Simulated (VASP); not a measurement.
Output of a VASP run:

OUTCAR:
```
 ion  position               nearest neighbor table
   1  0.667  0.333  0.750-   4 2.53   5 2.53   4 2.53   5 2.53   4 2.53   5 2.53
   2  0.333  0.667  0.250-   3 2.53   6 2.53   3 2.53   6 2.53   3 2.53   6 2.53
   3  0.667  0.333  0.382-   2 2.53   2 2.53   2 2.53
   4  0.333  0.667  0.882-   1 2.53   1 2.53   1 2.53
   5  0.333  0.667  0.618-   1 2.53   1 2.53   1 2.53
   6  0.667  0.333  0.118-   2 2.53   2 2.53   2 2.53
  LATTYP: Found a hexagonal cell.
 ALAT       =     3.2794581446
 C/A-ratio  =     3.8832482247
 Subroutine PRICEL returns:
 Original cell was already a primitive cell.
 Subroutine GETGRP returns: Found 24 space group operations
The static configuration has the point symmetry D_3d.
 The point group associated with its full space group is D_6h.
The dynamic configuration has the point symmetry D_3d.
 Subroutine INISYM returns: Found 24 space group operations
 Subroutine IBZKPT returns following result:
 Found     20 irreducible k-points:

 Following reciprocal coordinates:
            Coordinates               Weight
  0.000000  0.000000  0.000000      1.000000
  0.125000  0.000000  0.000000      6.000000
  0.250000  0.000000  0.000000      6.000000
  0.375000  0.000000  0.000000      6.000000
  0.500000  0.000000  0.000000      3.000000
  0.125000  0.125000  0.000000      6.000000
  0.250000  0.125000  0.000000     12.000000
  0.375000  0.125000  0.000000     12.000000
  0.250000  0.250000  0.000000      6.000000
  0.375000  0.250000  0.000000      6.000000
  0.000000  0.000000  0.500000      1.000000
  0.125000  0.000000  0.500000      6.000000
  0.250000  0.000000  0.500000      6.000000
  0.375000  0.000000  0.500000      6.000000
  0.500000  0.000000  0.500000      3.000000
  0.125000  0.125000  0.500000      6.000000
  0.250000  0.125000  0.500000     12.000000
  0.375000  0.125000  0.500000     12.000000
  0.250000  0.250000  0.500000      6.000000
  0.375000  0.250000  0.500000      6.000000
   k-points           NKPTS =     20   k-points in BZ     NKDIM =     20   number of bands    NBANDS=     31
   number of dos      NEDOS =    301   number of ions     NIONS =      6
   total plane-waves  NPLWV =  55296
   dimension x,y,z NGX =    24 NGY =   24 NGZ =   96
   dimension x,y,z NGXF=    48 NGYF=   48 NGZF=  192
   ions per type =               2   4
   PREC   = accura    normal or accurate (medium, high low for compatibility)
   ISTART =      0    job   : 0-new  1-cont  2-samecut
   ICHARG =      2    charge: 1-file 2-atom 10-const
   ISPIN  =      1    spin polarized calculation?
   LNONCOLLINEAR =      F non collinear calculations
   LSORBIT =      F    spin-orbit coupling
   INIWAV =      1    electr: 0-lowe 1-rand  2-diag
   ENCUT  =  480.0 eV  35.28 Ry    5.94 a.u.   5.86  5.86 22.75*2*pi/ulx,y,z
   NELM   =    100;   NELMIN=  2; NELMDL= -5     # of ELM steps
   EDIFF  = 0.1E-05   stopping-criterion for ELM
   LREAL  =      F    real-space projection
   NLSPLINE    = F    spline interpolate recip. space projectors
   LMAXMIX     =    4 max onsite mixed and CHGCAR
   VOSKOWN=      0    Vosko Wilk Nusair interpolation
   EDIFFG = -.1E-01   stopping-criterion for IOM
   NSW    =     60    number of steps for IOM
   NBLOCK =      1;   KBLOCK =     60    inner block; outer block
   IBRION =      2    ionic relax: 0-MD 1-quasi-New 2-CG
   NFREE  =      1    steps in history (QN), initial steepest desc. (CG)
   ISIF   =      3    stress and relaxation
   ISYM   =      2    0-nonsym 1-usesym 2-fastsym
   TEIN   =    0.0    initial temperature
   TEBEG  =    0.0;   TEEND  =   0.0 temperature during run
   SMASS  =  -3.00    Nose mass-parameter (am)
   PSTRESS=    0.0 pullay stress
   NELECT =      52.0000    total number of electrons
   EFERMI =   0.00;   METHOD = LEGACY
   ISMEAR =     0;   SIGMA  =   0.05  broadening in eV -4-tet -1-fermi 0-gaus
   IALGO  =     38    algorithm
   LDIAG  =      T    sub-space diagonalisation (order eigenvalues)
   IMIX   =      4    mixing-type and parameters
     AMIX     =   0.40;   BMIX     =  1.00
...
```

### OSZICAR
```
       N       E                     dE             d eps       ncg     rms          rms(c)
DAV:   1     0.430536288315E+03    0.43054E+03   -0.28078E+04  1400   0.148E+03
DAV:   2    -0.165984890560E+02   -0.44713E+03   -0.43667E+03  1542   0.377E+02
DAV:   3    -0.411898956787E+02   -0.24591E+02   -0.24416E+02  1589   0.754E+01
DAV:   4    -0.417425545290E+02   -0.55266E+00   -0.55099E+00  1512   0.105E+01
DAV:   5    -0.417545691047E+02   -0.12015E-01   -0.12008E-01  1639   0.140E+00    0.253E+01
DAV:   6    -0.405456145422E+02    0.12090E+01   -0.16368E+01  1358   0.206E+01    0.759E+00
DAV:   7    -0.401779600199E+02    0.36765E+00   -0.10573E+01  1422   0.145E+01    0.681E+00
DAV:   8    -0.398123140792E+02    0.36565E+00   -0.16216E+00  1618   0.644E+00    0.174E+00
DAV:   9    -0.398177935084E+02   -0.54794E-02   -0.14915E-01  1583   0.187E+00    0.979E-01
DAV:  10    -0.398127653629E+02    0.50281E-02   -0.33116E-02  1562   0.103E+00    0.134E-01
DAV:  11    -0.398130225960E+02   -0.25723E-03   -0.11305E-03  1505   0.183E-01    0.535E-02
DAV:  12    -0.398130085931E+02    0.14003E-04   -0.22683E-04  1633   0.868E-02    0.138E-02
DAV:  13    -0.398130216957E+02   -0.13103E-04   -0.46654E-05  1429   0.383E-02    0.138E-02
DAV:  14    -0.398130219171E+02   -0.22138E-06   -0.92892E-06  1430   0.173E-02
   1 F= -.42683081E+02 E0= -.42683081E+02  d E =-.426831E+02
       N       E                     dE             d eps       ncg     rms          rms(c)
DAV:   1    -0.398098427051E+02    0.31790E-02   -0.26847E-02  1282   0.128E+00    0.344E-01
DAV:   2    -0.398090833888E+02    0.75932E-03   -0.84842E-03  1459   0.543E-01    0.104E-01
DAV:   3    -0.398087910972E+02    0.29229E-03   -0.27109E-03  1464   0.214E-01    0.599E-02
DAV:   4    -0.398087342864E+02    0.56811E-04   -0.30925E-04  1457   0.104E-01    0.148E-02
DAV:   5    -0.398087369939E+02   -0.27076E-05   -0.38473E-05  1691   0.331E-02    0.200E-02
DAV:   6    -0.398087392219E+02   -0.22279E-05   -0.10445E-05  1304   0.156E-02    0.412E-03
DAV:   7    -0.398087390270E+02    0.19489E-06   -0.15143E-06   897   0.841E-03
   2 F= -.42683033E+02 E0= -.42683033E+02  d E =0.477832E-04
       N       E                     dE             d eps       ncg     rms          rms(c)
DAV:   1    -0.398120146468E+02   -0.32754E-02   -0.11250E-02  1282   0.829E-01    0.220E-01
DAV:   2    -0.398117026231E+02    0.31202E-03   -0.35685E-03  1403   0.352E-01    0.672E-02
DAV:   3    -0.398115745768E+02    0.12805E-03   -0.11310E-03  1400   0.138E-01    0.386E-02
DAV:   4    -0.398115498676E+02    0.24709E-04   -0.12788E-04  1422   0.675E-02    0.951E-03
DAV:   5    -0.398115487564E+02    0.11112E-05   -0.17054E-05  1571   0.215E-02    0.129E-02
DAV:   6    -0.398115468086E+02    0.19478E-05   -0.44233E-06  1094   0.102E-02    0.242E-03
DAV:   7    -0.398115467351E+02    0.73525E-07   -0.63865E-07   725   0.563E-03
   3 F= -.42683099E+02 E0= -.42683099E+02  d E =-.177321E-04
```

### OUTCAR
```
------------------------ aborting loop because EDIFF is reached ----------------------------------------
 Edisp (eV)   -2.87155
  FORCE on cell =-STRESS in cart. coord.  units (eV):
  Direction    XX          YY          ZZ          XY          YZ          ZX
  --------------------------------------------------------------------------------------
  Total      -0.00143    -0.00143     0.01453    -0.00000     0.00000     0.00000
  in kB      -0.01934    -0.01934     0.19637    -0.00000     0.00000     0.00000
  external pressure =        0.05 kB  Pullay stress =        0.00 kB
  volume of cell :      118.55
      direct lattice vectors                 reciprocal lattice vectors
     3.278921959 -0.000000000  0.000000000     0.304978286  0.176079270 -0.000000000
    -1.639460980  2.839630131  0.000000000     0.000000000  0.352158540 -0.000000000
     0.000000000  0.000000000 12.732596051    -0.000000000 -0.000000000  0.078538579
  FREE ENERGIE OF THE ION-ELECTRON SYSTEM (eV)
  ---------------------------------------------------
  free  energy   TOTEN  =       -42.6830988144 eV

  energy  without entropy=      -42.6830988144  energy(sigma->0) =      -42.68309881

 reached required accuracy - stopping structural energy minimisation
```
(Selected blocks of OUTCAR.)

### POSCAR
```
MoSe2
1
    3.2794581446     0.0000000000    -0.0000000000
   -1.6397290723     2.8400944813    -0.0000000000
    0.0000000000    -0.0000000000    12.7349500179
Mo Se
2 4
Direct
  0.6666670000   0.3333330000   0.7500000000
  0.3333330000   0.6666670000   0.2500000000
  0.6666670000   0.3333330000   0.3816012359
  0.3333330000   0.6666670000   0.8816012359
  0.3333330000   0.6666670000   0.6183987641
  0.6666670000   0.3333330000   0.1183987641
```

### Question
Write an INCAR and KPOINTS that could have produced this output.

### Answer
One answer among several that fit: the input of the run itself, PBE GGA with D3 dispersion (Becke-Johnson damping), plane waves, VASP's PBE PAW potentials (set 64).

**KPOINTS**
```
Regular mesh
0
Gamma
8 8 2
```

**INCAR**
```
SYSTEM = MoSe2
PREC = Accurate
ENCUT = 480
EDIFF = 1E-6
NELM = 100
ALGO = Normal
LREAL = .FALSE.
LASPH = .TRUE.
ISMEAR = 0
SIGMA = 0.05
GGA = PE
IVDW = 12
LMAXMIX = 4
LWAVE = .FALSE.
LCHARG = .FALSE.
IBRION = 2
ISIF = 3
NSW = 60
EDIFFG = -0.01
```

POTCAR, in this order: Mo_sv Se (PBE.64 set). Program: vasp_std.

The compound is MoSe2 in the 2H layered structure. This run relaxes it. Symmetry was kept, so distortions that lower it aren't found. The start is the result of an earlier pass.
